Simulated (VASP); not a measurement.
Crystal: GaBi2B.

```
B Ga Bi
1.0
     2.09037    1.20688    6.96312
    -2.09037    1.20688    6.96312
     0.00000   -2.41375    6.96312
B Ga Bi
1 1 2
Cartesian
  2.0904 1.2069 6.9501
  0.0000 0.0000 10.4104
  0.0000 0.0000 7.6703
  0.0000 0.0000 18.4887
```

The cell was built by a generator and needn't be a form met in nature.

Base run:

| Item | Value |
| --- | --- |
| Program | VASP 6.6.1 |
| Functional | r2SCAN |
| Potentials or basis | VASP PAW PBE potentials, release 64 (B, Ga_d, Bi_d) |
| Cutoff | 520 eV |
| k mesh | 6 × 6 × 6 |
| Occupations | fermi-dirac, width 0.02 eV |
| Spin | no spin polarisation |

Its results: band gap on the k mesh none (metal or under the smearing width); pressure 0.0 GPa; largest force 0.009 eV/Å.

Question: The run is repeated on the same cell with these changes: occupations from fermi-dirac, width 0.02 eV to fermi-dirac, width 0.5 eV; further incar settings from ALGO = Normal; EDIFF = 1e-07; NBANDS = 31 to ALGO = Normal; EDIFF = 1e-06; NBANDS = 31. What comes out?

Answer: Band gap on the k mesh none (metal or under the smearing width); pressure 0.9 GPa; largest force 0.327 eV/Å.

Caveats: the PAW data sets were made with another functional, which shifts forces and pressure a little; spin-orbit coupling is left out, which moves the levels of the heavy elements.

Timing: of two timed runs behind this (r2SCAN single point; inputs of 4 atoms), the shorter took 19 min of wall time and the longer 24 min, on one MPI rank of Intel Xeon Platinum 8259CL (Skylake/Cascade Lake) or Intel Xeon Platinum 8488C (Sapphire Rapids). Launch command: `mpirun -np 1 vasp_std > vasp.out`. The hosts were shared with other jobs.
